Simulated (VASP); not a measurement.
# CaAl2Ge2 in VASP: single point with r2SCAN

Aim: the single point of CaAl2Ge2 with r2SCAN.

Everything below comes from runs of VASP 6.6.1. Logs are shortened: lines on timing, memory, paths and dates and some standing lists are left out, and cuts for length are marked.

### Step 1. The cell of the first run

The typed cell holds 5 atoms: a = 4.161 Å, b = 4.161 Å, c = 6.617 Å, α = 90.00°, β = 90.00°, γ = 120.00°.

### Step 2. Single point, r2SCAN

POSCAR

```
CaAl2Ge2
1.0
    4.1614820000      0.0000000000      0.0000000000
   -2.0807410000      3.6039530000      0.0000000000
    0.0000000000      0.0000000000      6.6173560000
Al Ca Ge
2 1 2
Direct
    0.3333000000      0.6667000000      0.6415000000
    0.6667000000      0.3333000000      0.3585000000
    0.0000000000      0.0000000000      0.0000000000
    0.3333000000      0.6667000000      0.2513700000
    0.6667000000      0.3333000000      0.7486300000
```

INCAR.step1

```
SYSTEM = CaAl2Ge2
PREC = Accurate
ENCUT = 520
ISMEAR = -1
SIGMA = 0.1
LREAL = .False.
LASPH = .True.
NELM = 80
NBANDS = 30
GGA = PE
ALGO = Normal
EDIFF = 1E-4
LWAVE = .True.
LCHARG = .False.
```

INCAR.step2

```
SYSTEM = CaAl2Ge2
PREC = Accurate
ENCUT = 520
EDIFF = 1E-6
ISMEAR = -1
SIGMA = 0.1
LREAL = .False.
LASPH = .True.
NELM = 80
ALGO = Normal
ISIF = 2
LWAVE = .False.
LCHARG = .False.
METAGGA = R2SCAN
LMIXTAU = .True.
NBANDS = 30
ISTART = 1
```

KPOINTS

```
Automatic mesh
0
Gamma
  9 9 5
  0 0 0
```

Potentials or basis: VASP PAW PBE potentials, release 64 (Al, Ca_sv, Ge_d).

Started as:

```
$ cat potpaw_PBE.64/Al/POTCAR potpaw_PBE.64/Ca_sv/POTCAR potpaw_PBE.64/Ge_d/POTCAR > POTCAR
$ cp INCAR.step1 INCAR
$ mpirun -np 1 vasp_std > vasp.out
$ cp INCAR.step2 INCAR
$ mpirun -np 1 vasp_std > vasp.out
```

OUTCAR:

```text
SYSTEM = CaAl2Ge2
   PREC = Accurate
   ENCUT = 520
   EDIFF = 1E-6
   ISMEAR = -1
   LREAL = .False.
   LASPH = .True.
   NELM = 80
   ISIF = 2
   METAGGA = R2SCAN
   ISTART = 1

 ion  position               nearest neighbor table
   1  0.333  0.667  0.642-   5 2.50   5 2.50   5 2.51   4 2.58   2 3.05   2 3.05   2 3.05
   2  0.667  0.333  0.358-   4 2.50   4 2.50   4 2.51   5 2.58   1 3.05   1 3.05   1 3.05
   3  0.000  0.000  0.000-   4 2.92   5 2.92   5 2.92   4 2.92   5 2.92   4 2.92
   4  0.333  0.667  0.251-   2 2.50   2 2.50   2 2.51   1 2.58   3 2.92   3 2.92   3 2.92
   5  0.667  0.333  0.749-   1 2.50   1 2.50   1 2.51   2 2.58   3 2.92   3 2.92   3 2.92

  LATTYP: Found a hexagonal cell.
 ALAT       =     4.1614820000
 C/A-ratio  =     1.5901440881

  Lattice vectors:

 A1 = (   4.1614820000,   0.0000000000,   0.0000000000)
 A2 = (  -2.0807410000,   3.6039530000,   0.0000000000)
 A3 = (   0.0000000000,   0.0000000000,   6.6173560000)

Analysis of symmetry for initial positions (statically):
=====================================================================
 Subroutine PRICEL returns:
 Original cell was already a primitive cell.

 Routine SETGRP: Setting up the symmetry group for a
 hexagonal supercell.

 Subroutine GETGRP returns: Found  4 space group operations
 (whereof  4 operations were pure point group operations)
 out of a pool of 24 trial point group operations.

The static configuration has the point symmetry C_2h.

Analysis of symmetry for dynamics (positions and initial velocities):
=====================================================================
 Subroutine PRICEL returns:
 Original cell was already a primitive cell.

 Routine SETGRP: Setting up the symmetry group for a
 hexagonal supercell.

 Subroutine GETGRP returns: Found  4 space group operations
 (whereof  4 operations were pure point group operations)
 out of a pool of 24 trial point group operations.

The dynamic configuration has the point symmetry C_2h.

 Subroutine INISYM returns: Found  4 space group operations
 (whereof  4 operations are pure point group operations),
 and found     1 'primitive' translations

----------------------------------------------------------------------------------------

                                     Primitive cell

  volume of cell :      99.2457

  direct lattice vectors                    reciprocal lattice vectors
     4.161482000  0.000000000  0.000000000     0.240299009  0.138736548  0.000000000
    -2.080741000  3.603953000  0.000000000     0.000000000  0.277473097  0.000000000
     0.000000000  0.000000000  6.617356000     0.000000000  0.000000000  0.151117758

  length of vectors
     4.161482000  4.161485352  6.617356000     0.277473320  0.277473097  0.151117758

  position of ions in fractional coordinates (direct lattice)
     0.333300000  0.666700000  0.641500000
     0.666700000  0.333300000  0.358500000
     0.000000000  0.000000000  0.000000000
     0.333300000  0.666700000  0.251370000
     0.666700000  0.333300000  0.748630000

  ion indices of the primitive-cell ions
   primitive index   ion index
                 1           1
                 2           2
                 3           3
                 4           4
                 5           5

----------------------------------------------------------------------------------------

 KPOINTS: Automatic mesh

Automatic generation of k-mesh.
 Grid dimensions read from file:
 generate k-points for:    9    9    5

 Generating k-lattice:

  Cartesian coordinates                     Fractional coordinates (reciprocal lattice)
     0.026699890  0.015415172  0.000000000     0.111111111 -0.000000000  0.000000000
     0.000000000  0.030830344  0.000000000     0.000000000  0.111111111  0.000000000
     0.000000000  0.000000000  0.030223552     0.000000000  0.000000000  0.200000000

  Length of vectors
     0.030830369  0.030830344  0.030223552

  Shift w.r.t. Gamma in fractional coordinates (k-lattice)
     0.000000000  0.000000000  0.000000000

 Subroutine IBZKPT returns following result:
 ===========================================

 Found    115 irreducible k-points:

 Following reciprocal coordinates:
            Coordinates               Weight
  0.000000  0.000000  0.000000      1.000000
  0.111111  0.000000  0.000000      4.000000
 -0.111111  0.111111  0.000000      2.000000
  0.222222  0.000000  0.000000      4.000000
 -0.222222  0.222222  0.000000      2.000000
  0.333333  0.000000  0.000000      4.000000
[... 16 lines left out ...]
 -0.222222 -0.444444  0.000000      4.000000
  0.444444  0.333333  0.000000      4.000000
 [... further k-points ...]
   k-points           NKPTS =    115   k-points in BZ     NKDIM =    115   number of bands    NBANDS=     30
   number of dos      NEDOS =    301   number of ions     NIONS =      5
   total plane-waves  NPLWV =  51200
   dimension x,y,z NGX =    32 NGY =   32 NGZ =   50
   dimension x,y,z NGXF=    64 NGYF=   64 NGZF=  100
   ions per type =               2   1   2
   NGX,Y,Z   is equivalent  to a cutoff of  12.78, 12.78, 12.56 a.u.
   NGXF,Y,Z  is equivalent  to a cutoff of  25.57, 25.57, 25.12 a.u.
 SYSTEM =  CaAl2Ge2
   PREC   = accura    normal or accurate (medium, high low for compatibility)
   ISTART =      1    job   : 0-new  1-cont  2-samecut
   ICHARG =      0    charge: 1-file 2-atom 10-const
   ISPIN  =      1    spin polarized calculation?
   LNONCOLLINEAR =      F non collinear calculations
   LSORBIT =      F    spin-orbit coupling
   LASPH  =      T    aspherical Exc in radial PAW
   ENCUT  =  520.0 eV  38.22 Ry    6.18 a.u.   7.74  7.74 12.30*2*pi/ulx,y,z
   NELM   =     80;   NELMIN=  2; NELMDL=  0     # of ELM steps
   EDIFF  = 0.1E-05   stopping-criterion for ELM
   LREAL  =      F    real-space projection
   EDIFFG = 0.1E-04   stopping-criterion for IOM
   NSW    =      0    number of steps for IOM
   IBRION =     -1    ionic relax: 0-MD 1-quasi-New 2-CG
   NFREE  =      0    steps in history (QN), initial steepest desc. (CG)
   ISIF   =      2    stress and relaxation
   ISYM   =      2    0-nonsym 1-usesym 2-fastsym
   POTIM  = 0.5000    time-step for ionic-motion
   TEBEG  =    0.0;   TEEND  =   0.0 temperature during run
   PSTRESS=    0.0 pullay stress
   NELECT =      44.0000    total number of electrons
   NUPDOWN=      -1.0000    fix difference up-down
   EMIN   =  10.00;   EMAX   =-10.00  energy-range for DOS
   EFERMI =   0.00;   METHOD = LEGACY
   ISMEAR =    -1;   SIGMA  =   0.10  broadening in eV -4-tet -1-fermi 0-gaus
   EFERMI_NEDOS =   21; number of points for ismear=-14 and -15
   IALGO  =     38    algorithm
   IMIX   =      4    mixing-type and parameters
     AMIX     =   0.40;   BMIX     =  1.00
     AMIX_MAG =   1.60;   BMIX_MAG =  1.00
  volume/ion in A,a.u.               =      19.85       133.95
  Fermi-wavevector in a.u.,A,eV,Ry     =   1.248308  2.358961 21.201598  1.558274
  Thomas-Fermi vector in A             =   2.382401
   LORBIT       =      0    0 simple, 1 ext, 2 COOP (PROOUT), +10 PAW based schemes
   METAGGA = R2SCAN    functional components
   LHFCALC =     F    Hartree Fock is set to
   AEXX    =    0.0000 exact exchange contribution
   IVDW    =     0    specifies the selected vdW correction
   LEPSILON=     F    determine dielectric tensor
   LRPA    =     F    only Hartree local field effects (RPA)
 non-spin polarized calculation
  energy-cutoff  :      520.00
  volume of cell :       99.25
 maximum number of plane-waves:      2691
   NGX = 15   NGY = 15   NGZ = 25

 number of electron      44.0000000 magnetization

 Free energy of the ion-electron system (eV)
  ---------------------------------------------------
  ext. energy  EPLUGINS =         0.00000000
  ---------------------------------------------------
  free energy    TOTEN  =       -50.40872070 eV

  energy without entropy =      -50.38975917  energy(sigma->0) =      -50.39923994

 E-fermi :   5.9416     XC(G=0): -10.7815

 val. band max:        5.9359120407   @ k =   0.0000   0.4444   0.2000
 cond. band min:       6.0729328178   @ k =   0.0000   0.0000   0.0000
 fundamental gap:      0.1370207772
 Fermi energy:         5.9415891385

 k-point     1 :       0.0000    0.0000    0.0000
  band No.  band energies     occupation
      1     -36.4348      2.00000
      2     -18.6620      2.00000
      3     -18.6620      2.00000
      4     -18.6553      2.00000
      5     -18.6553      2.00000
      6     -18.6443      2.00000
[... 22 lines left out ...]
     29       9.0552      0.00000
     30       9.2110      0.00000

 k-point     2 :       0.1111    0.0000    0.0000
  band No.  band energies     occupation
      1     -36.4342      2.00000
      2     -18.6616      2.00000
      3     -18.6616      2.00000
      4     -18.6559      2.00000
      5     -18.6545      2.00000
      6     -18.6438      2.00000
[... 22 lines left out ...]
     29       9.5063      0.00000
     30       9.7998      0.00000

 k-point     3 :      -0.1111    0.1111    0.0000
  band No.  band energies     occupation
      1     -36.4342      2.00000
      2     -18.6617      2.00000
      3     -18.6615      2.00000
      4     -18.6559      2.00000
      5     -18.6546      2.00000
      6     -18.6437      2.00000
[... 22 lines left out ...]
     29       9.5063      0.00000
     30       9.8001      0.00000

 k-point     4 :       0.2222    0.0000    0.0000
  band No.  band energies     occupation
      1     -36.4327      2.00000
      2     -18.6610      2.00000
      3     -18.6609      2.00000
      4     -18.6571      2.00000
      5     -18.6526      2.00000
      6     -18.6422      2.00000
[... 616 lines left out ...]
     29      11.3887      0.00000
     30      11.7519      0.00000

 k-point    23 :      -0.2222   -0.4444    0.0000
  band No.  band energies     occupation
      1     -36.4294      2.00000
      2     -18.6609      2.00000
      3     -18.6578      2.00000
      4     -18.6536      2.00000
      5     -18.6530      2.00000
      6     -18.6392      2.00000
[... 22 lines left out ...]
     29      11.3883      0.00000
     30      11.7521      0.00000

 k-point    24 :       0.4444    0.3333    0.0000
  band No.  band energies     occupation
      1     -36.4294      2.00000
      2     -18.6609      2.00000
      3     -18.6578      2.00000
      4     -18.6536      2.00000
      5     -18.6531      2.00000
      6     -18.6392      2.00000
[... 22 lines left out ...]
     29      11.3884      0.00000
     30      11.7518      0.00000

 [... further k-points ...]

------------------------ aborting loop because EDIFF is reached ----------------------------------------

  FORCE on cell =-STRESS in cart. coord.  units (eV):
  Direction    XX          YY          ZZ          XY          YZ          ZX
  --------------------------------------------------------------------------------------
  -------------------------------------------------------------------------------------
  Total        2.2241791      2.2287873      5.1042450      0.0039866      0.0013532     -0.0023439
  in kB       35.9061388     35.9805307     82.4006160      0.0643584      0.0218461     -0.0378384
  external PRESSURE =      51.4290952 kB  Pullay stress =       0.0000000 kB

 VOLUME and BASIS-vectors are now :
 -----------------------------------------------------------------------------
  energy-cutoff  :      520.00
  volume of cell :       99.25
      direct lattice vectors                 reciprocal lattice vectors
     4.161482000  0.000000000  0.000000000     0.240299009  0.138736548  0.000000000
    -2.080741000  3.603953000  0.000000000     0.000000000  0.277473097  0.000000000
     0.000000000  0.000000000  6.617356000     0.000000000  0.000000000  0.151117758

 POSITION                                       TOTAL-FORCE (eV/Angst)
 -----------------------------------------------------------------------------------
     -0.00021      2.40276      4.24503         0.003265     -0.001885     -0.293364
      2.08095      1.20120      2.37232        -0.003265      0.001885      0.293364
      0.00000      0.00000      0.00000        -0.000000      0.000000      0.000000
     -0.00021      2.40276      1.66340         0.003512     -0.002027      0.218080
      2.08095      1.20120      4.95395        -0.003512      0.002027     -0.218080
 -----------------------------------------------------------------------------------
    total drift:                                0.000000      0.000000     -0.000000

  FREE ENERGIE OF THE ION-ELECTRON SYSTEM (eV)
  ---------------------------------------------------
  free  energy   TOTEN  =       -50.4087207041 eV

  energy  without entropy=      -50.3897591709  energy(sigma->0) =      -50.39923994
```

Wall time 24 min (1 thread of Oxide Virtual Turin-like, shared host); peak memory 0.42 GiB.

What came out:

| Item | Value |
| --- | --- |
| Free energy | -50.4087 eV |
| Pressure | 5.1 GPa |
| Largest force | 0.293 eV/Å |
| Band gap on the k mesh | zero (bands 22 and 23 overlap by 0.43 eV) |

Forces in eV/Å, atoms in the order of the input:
```
Al   0.003 -0.002 -0.293
Al  -0.003  0.002  0.293
Ca   0.000  0.000  0.000
Ge   0.004 -0.002  0.218
Ge  -0.004  0.002 -0.218
```

Stress tensor (GPa, compression positive):
```
3.59 0.01 0.00
0.01 3.60 0.00
0.00 0.00 8.24
```

Levels at points of the mesh, in eV from the Fermi level:
```tsv
k point	band 18	band 19	band 20	band 21	band 22	band 23	band 24	band 25	band 26	band 27
(0.00, 0.00, 0.00)	-1.84	-1.84	0.13	0.13	0.14	1.17	2.29	2.36	2.37	2.97
```

Caveat: the cell stands under pressure; the PAW data sets were made with another functional, which shifts forces and pressure a little.
